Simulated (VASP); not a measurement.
# RbVF3 in VASP: single point with r2SCAN

Aim: the single point of RbVF3 with r2SCAN.

Program: VASP 6.6.1. These are calculated values, not measurements. Logs are shortened: lines on timing, memory, paths and dates and some standing lists are left out, and cuts for length are marked.

## Step 1: The structure

The cell holds a slab with vacuum, 5 atoms: a = 4.072 Å, b = 4.040 Å, c = 19.315 Å, α = 90.00°, β = 90.00°, γ = 91.00°.

The cell was built by a generator and needn't be a form met in nature.

## Step 2: Single point, r2SCAN

POSCAR

```
RbVF3
1.0
   -4.0717410000      0.0000000000      0.0000000000
    0.0708190000      4.0397120000      0.0000000000
    0.0000000000      0.0000000000    -19.3152245200
Rb F V
1 3 1
Direct
    0.0113830000      0.0141710000      0.5576896100
    0.1221590000      0.5218290000      0.4400673700
    0.5481450000      0.5575390000      0.5599326300
    0.5332580000      0.9789850000      0.4495118000
    0.5733350000      0.4853980000      0.4547345700
```

INCAR.step1

```
SYSTEM = RbVF3
PREC = Accurate
ENCUT = 520
ISMEAR = 0
SIGMA = 0.0429
LREAL = .False.
LASPH = .True.
NELM = 100
LDIPOL = .True.
IDIPOL = 3
DIPOL = 0.5 0.5 0.492
EFIELD = 0.186
NBANDS = 30
GGA = PE
ALGO = Normal
EDIFF = 1E-4
LWAVE = .True.
LCHARG = .False.
```

INCAR.step2

```
SYSTEM = RbVF3
PREC = Accurate
ENCUT = 520
EDIFF = 1E-6
ISMEAR = 0
SIGMA = 0.0429
LREAL = .False.
LASPH = .True.
NELM = 100
ALGO = Normal
ISIF = 2
LWAVE = .False.
LCHARG = .False.
LDIPOL = .True.
IDIPOL = 3
DIPOL = 0.5 0.5 0.492
METAGGA = R2SCAN
LMIXTAU = .True.
EFIELD = 0.186
NBANDS = 30
ISTART = 1
```

KPOINTS

```
regular mesh
0
Gamma
  5 5 1
  0 0 0
```

Potentials or basis: VASP PAW PBE potentials, release 64 (Rb_sv, F, V_sv).

The run is started by

```console
cat potpaw_PBE.64/Rb_sv/POTCAR potpaw_PBE.64/F/POTCAR potpaw_PBE.64/V_sv/POTCAR > POTCAR
cp INCAR.step1 INCAR
mpirun -np 1 vasp_std > vasp.out
cp INCAR.step2 INCAR
mpirun -np 1 vasp_std > vasp.out
```

OUTCAR:

```text
SYSTEM = RbVF3
   PREC = Accurate
   ENCUT = 520
   EDIFF = 1E-6
   ISMEAR = 0
   LREAL = .False.
   LASPH = .True.
   NELM = 100
   ISIF = 2
   METAGGA = R2SCAN
   ISTART = 1

 ion  position               nearest neighbor table
   1  0.011  0.014  0.558-   3 2.62   4 2.86   3 2.89   3 2.92   4 2.99   2 3.06   3 3.07   2 3.09
                             5 3.30   5 3.40   5 3.56   5 3.73
   2  0.122  0.522  0.440-   5 1.87   5 2.25   1 3.06   1 3.09
   3  0.548  0.558  0.560-   5 2.06   1 2.62   1 2.89   1 2.92   1 3.07
   4  0.533  0.979  0.450-   5 2.01   5 2.05   1 2.86   1 2.99
   5  0.573  0.485  0.455-   2 1.87   4 2.01   4 2.05   3 2.06   2 2.25   1 3.30   1 3.40   1 3.56
                             1 3.73

  Warning from LATTYP: Monoclinic adjustment (A1->A3, A2->A1, A3->A2)!
  LATTYP: Found a simple monoclinic cell.
 ALAT       =     4.0403327058
 B/A-ratio  =     4.7806024717
 C/A-ratio  =     1.0077736901
 COS(beta)  =    -0.0175280120

  Lattice vectors:

 A1 = (   0.0708190000,   4.0397120000,   0.0000000000)
 A2 = (   0.0000000000,   0.0000000000, -19.3152245200)
 A3 = (  -4.0717410000,   0.0000000000,   0.0000000000)

Analysis of symmetry for initial positions (statically):
=====================================================================
 Subroutine PRICEL returns:
 Original cell was already a primitive cell.

 Routine SETGRP: Setting up the symmetry group for a
 simple monoclinic supercell.

 Subroutine GETGRP returns: Found  1 space group operations
 (whereof  1 operations were pure point group operations)
 out of a pool of  4 trial point group operations.

The static configuration has the point symmetry C_1 .

Analysis of symmetry for dynamics (positions and initial velocities):
=====================================================================
 An external electric field (EFIELD) may reduce the allowed symmetry operations
 Subroutine PRICEL returns:
 Original cell was already a primitive cell.

 Routine SETGRP: Setting up the symmetry group for a
 simple monoclinic supercell.

 Subroutine GETGRP returns: Found  1 space group operations
 (whereof  1 operations were pure point group operations)
 out of a pool of  4 trial point group operations.

The dynamic configuration has the point symmetry C_1 .

 Subroutine INISYM returns: Found  1 space group operations
 (whereof  1 operations are pure point group operations),
 and found     1 'primitive' translations

----------------------------------------------------------------------------------------

                                     Primitive cell

  volume of cell :     317.7096

  direct lattice vectors                    reciprocal lattice vectors
    -4.071741000  0.000000000  0.000000000    -0.245595189  0.004305457  0.000000000
     0.070819000  4.039712000  0.000000000     0.000000000  0.247542399  0.000000000
     0.000000000  0.000000000-19.315224520     0.000000000  0.000000000 -0.051772631

  length of vectors
     4.071741000  4.040332706 19.315224520     0.245632925  0.247542399  0.051772631

  position of ions in fractional coordinates (direct lattice)
     0.011383000  0.014171000  0.557689610
     0.122159000  0.521829000  0.440067370
     0.548145000  0.557539000  0.559932630
     0.533258000  0.978985000  0.449511800
     0.573335000  0.485398000  0.454734570

  ion indices of the primitive-cell ions
   primitive index   ion index
                 1           1
                 2           2
                 3           3
                 4           4
                 5           5

----------------------------------------------------------------------------------------

 KPOINTS: regular mesh

Automatic generation of k-mesh.
 Grid dimensions read from file:
 generate k-points for:    5    5    1

 Generating k-lattice:

  Cartesian coordinates                     Fractional coordinates (reciprocal lattice)
    -0.049119038  0.000861091  0.000000000     0.200000000 -0.000000000  0.000000000
     0.000000000  0.049508480  0.000000000     0.000000000  0.200000000  0.000000000
     0.000000000  0.000000000 -0.051772631     0.000000000  0.000000000  1.000000000

  Length of vectors
     0.049126585  0.049508480  0.051772631

  Shift w.r.t. Gamma in fractional coordinates (k-lattice)
     0.000000000  0.000000000  0.000000000

 Subroutine IBZKPT returns following result:
 ===========================================

 Found     13 irreducible k-points:

 Following reciprocal coordinates:
            Coordinates               Weight
  0.000000  0.000000  0.000000      1.000000
  0.200000 -0.000000  0.000000      2.000000
  0.400000 -0.000000  0.000000      2.000000
  0.000000  0.200000  0.000000      2.000000
  0.200000  0.200000  0.000000      2.000000
  0.400000  0.200000  0.000000      2.000000
 -0.400000  0.200000  0.000000      2.000000
 -0.200000  0.200000  0.000000      2.000000
  0.000000  0.400000  0.000000      2.000000
  0.200000  0.400000  0.000000      2.000000
  0.400000  0.400000  0.000000      2.000000
 -0.400000  0.400000  0.000000      2.000000
 -0.200000  0.400000  0.000000      2.000000
   k-points           NKPTS =     13   k-points in BZ     NKDIM =     13   number of bands    NBANDS=     30
   number of dos      NEDOS =    301   number of ions     NIONS =      5
   total plane-waves  NPLWV = 129600
   dimension x,y,z NGX =    30 NGY =   30 NGZ =  144
   dimension x,y,z NGXF=    60 NGYF=   60 NGZF=  288
   ions per type =               1   3   1
   NGX,Y,Z   is equivalent  to a cutoff of  12.25, 12.34, 12.39 a.u.
   NGXF,Y,Z  is equivalent  to a cutoff of  24.50, 24.69, 24.79 a.u.
 SYSTEM =  RbVF3
   PREC   = accura    normal or accurate (medium, high low for compatibility)
   ISTART =      1    job   : 0-new  1-cont  2-samecut
   ICHARG =      0    charge: 1-file 2-atom 10-const
   ISPIN  =      1    spin polarized calculation?
   LNONCOLLINEAR =      F non collinear calculations
   LSORBIT =      F    spin-orbit coupling
   LASPH  =      T    aspherical Exc in radial PAW
   ENCUT  =  520.0 eV  38.22 Ry    6.18 a.u.   7.57  7.51 35.91*2*pi/ulx,y,z
   NELM   =    100;   NELMIN=  2; NELMDL=  0     # of ELM steps
   EDIFF  = 0.1E-05   stopping-criterion for ELM
   LREAL  =      F    real-space projection
   EDIFFG = 0.1E-04   stopping-criterion for IOM
   NSW    =      0    number of steps for IOM
   IBRION =     -1    ionic relax: 0-MD 1-quasi-New 2-CG
   NFREE  =      0    steps in history (QN), initial steepest desc. (CG)
   ISIF   =      2    stress and relaxation
   ISYM   =      2    0-nonsym 1-usesym 2-fastsym
   POTIM  = 0.5000    time-step for ionic-motion
   TEBEG  =    0.0;   TEEND  =   0.0 temperature during run
   PSTRESS=    0.0 pullay stress
   NELECT =      43.0000    total number of electrons
   NUPDOWN=      -1.0000    fix difference up-down
   EMIN   =  10.00;   EMAX   =-10.00  energy-range for DOS
   EFERMI =   0.00;   METHOD = LEGACY
   ISMEAR =     0;   SIGMA  =   0.04  broadening in eV -4-tet -1-fermi 0-gaus
   EFERMI_NEDOS =   21; number of points for ismear=-14 and -15
   IALGO  =     38    algorithm
   IMIX   =      4    mixing-type and parameters
     AMIX     =   0.40;   BMIX     =  1.00
     AMIX_MAG =   1.60;   BMIX_MAG =  1.00
  volume/ion in A,a.u.               =      63.54       428.80
  Fermi-wavevector in a.u.,A,eV,Ry     =   0.840532  1.588375  9.612433  0.706494
  Thomas-Fermi vector in A             =   1.954929
   LORBIT       =      0    0 simple, 1 ext, 2 COOP (PROOUT), +10 PAW based schemes
   METAGGA = R2SCAN    functional components
   LHFCALC =     F    Hartree Fock is set to
   AEXX    =    0.0000 exact exchange contribution
   IVDW    =     0    specifies the selected vdW correction
   LEPSILON=     F    determine dielectric tensor
   LRPA    =     F    only Hartree local field effects (RPA)
 non-spin polarized calculation
 Gauss-broadening in eV      SIGMA  =   0.04
  energy-cutoff  :      520.00
  volume of cell :      317.71
 maximum number of plane-waves:      8604
 NGX is ok and might be reduce to    30
   NGX = 15   NGY = 15   NGZ = 71

 number of electron      43.0000010 magnetization

 dipolmoment           0.000000      0.000000     -0.091439 electrons x Angstroem

 Free energy of the ion-electron system (eV)
  ---------------------------------------------------
  ext. energy  EPLUGINS =         0.00000000
  ---------------------------------------------------
  free energy    TOTEN  =       -48.59124192 eV

  energy without entropy =      -48.58624822  energy(sigma->0) =      -48.58874507

 E-fermi :  -0.5327     XC(G=0):  -3.2507

 val. band max:       -0.5327740436   @ k =   0.2000   0.2000   0.0000
 cond. band min:      -0.5217904861   @ k =  -0.2000   0.2000   0.0000
 fundamental gap:      0.0109835575
 Fermi energy:        -0.5327017946

 k-point     1 :       0.0000    0.0000    0.0000
  band No.  band energies     occupation
      1     -68.0729      2.00000
      2     -41.0953      2.00000
      3     -40.9508      2.00000
      4     -40.6804      2.00000
      5     -30.3370      2.00000
      6     -28.2128      2.00000
[... 22 lines left out ...]
     29       2.4400      0.00000
     30       2.9464      0.00000

 k-point     2 :       0.2000   -0.0000    0.0000
  band No.  band energies     occupation
      1     -68.0727      2.00000
      2     -41.1063      2.00000
      3     -40.9529      2.00000
      4     -40.6801      2.00000
      5     -30.3154      2.00000
      6     -28.1706      2.00000
[... 22 lines left out ...]
     29       2.8681      0.00000
     30       3.2756      0.00000

 k-point     3 :       0.4000   -0.0000    0.0000
  band No.  band energies     occupation
      1     -68.0724      2.00000
      2     -41.1247      2.00000
      3     -40.9555      2.00000
      4     -40.6796      2.00000
      5     -30.2798      2.00000
      6     -28.1159      2.00000
[... 319 lines left out ...]
     29       3.9365      0.00000
     30       4.1720      0.00000

 k-point    13 :      -0.2000    0.4000    0.0000
  band No.  band energies     occupation
      1     -68.0721      2.00000
      2     -41.1148      2.00000
      3     -40.9862      2.00000
      4     -40.6796      2.00000
      5     -30.2700      2.00000
      6     -28.0054      2.00000
[... 22 lines left out ...]
     29       3.3032      0.00000
     30       4.2416      0.00000

------------------------ aborting loop because EDIFF is reached ----------------------------------------

 vacuum level on the upper side and lower side of the slab       (xc-potential included)        -1.178         1.189

  FORCE on cell =-STRESS in cart. coord.  units (eV):
  Direction    XX          YY          ZZ          XY          YZ          ZX
  --------------------------------------------------------------------------------------
  -------------------------------------------------------------------------------------
  Total       -0.7201860     -1.5912520     -0.6132272     -0.5953736      0.4710476      1.2848541
  in kB       -3.6318254     -8.0245230     -3.0924431     -3.0024089      2.3754453      6.4793897
  external PRESSURE =      -4.9162638 kB  Pullay stress =       0.0000000 kB

 VOLUME and BASIS-vectors are now :
 -----------------------------------------------------------------------------
  energy-cutoff  :      520.00
  volume of cell :      317.71
      direct lattice vectors                 reciprocal lattice vectors
    -4.071741000  0.000000000  0.000000000    -0.245595189  0.004305457  0.000000000
     0.070819000  4.039712000  0.000000000     0.000000000  0.247542399  0.000000000
     0.000000000  0.000000000-19.315224520     0.000000000  0.000000000 -0.051772631

 POSITION                                       TOTAL-FORCE (eV/Angst)
 -----------------------------------------------------------------------------------
     -0.04535      0.05725    -10.77190        -0.463569      0.155489     -0.096966
     -0.46044      2.10804     -8.50000         2.335621     -0.630923     -0.714772
     -2.19242      2.25230    -10.81522         0.094980     -0.434307      0.217046
     -2.10196      3.95482     -8.68242        -0.864312      0.822915     -0.211570
     -2.30010      1.96087     -8.78330        -1.102720      0.086826      0.806262
 -----------------------------------------------------------------------------------
    total drift:                                0.024198      0.014069     -0.007859

  FREE ENERGIE OF THE ION-ELECTRON SYSTEM (eV)
  ---------------------------------------------------
  free  energy   TOTEN  =       -48.5912419246 eV

  energy  without entropy=      -48.5862482250  energy(sigma->0) =      -48.58874507

 vacuum level on the upper side and lower side of the slab         1.097         3.149
```

Wall time 14 min (1 thread of Intel Xeon Platinum 8488C (Sapphire Rapids), shared host); peak memory 0.46 GiB.

What came out:

```
Free energy            : -48.5912 eV
Largest force          : 2.523 eV/Å
Band gap on the k mesh : none (metal or under the smearing width)
```

Forces on the atoms (eV/Å):
```
Rb  -0.464  0.155 -0.097
F    2.336 -0.631 -0.715
F    0.095 -0.434  0.217
F   -0.864  0.823 -0.212
V   -1.103  0.087  0.806
```

Caveat: the PAW data sets were made with another functional, which shifts forces and pressure a little; an odd number of electrons without spin polarisation forces a metal; a magnetic or distorted state may lie lower; the run has no spin polarisation; semilocal functionals often make such compounds metallic where correlation or magnetic order opens a gap, which also shifts bond lengths. With open d or f shells a metallic result of r2SCAN can be an artefact of self-interaction; +U or a hybrid may open a gap.
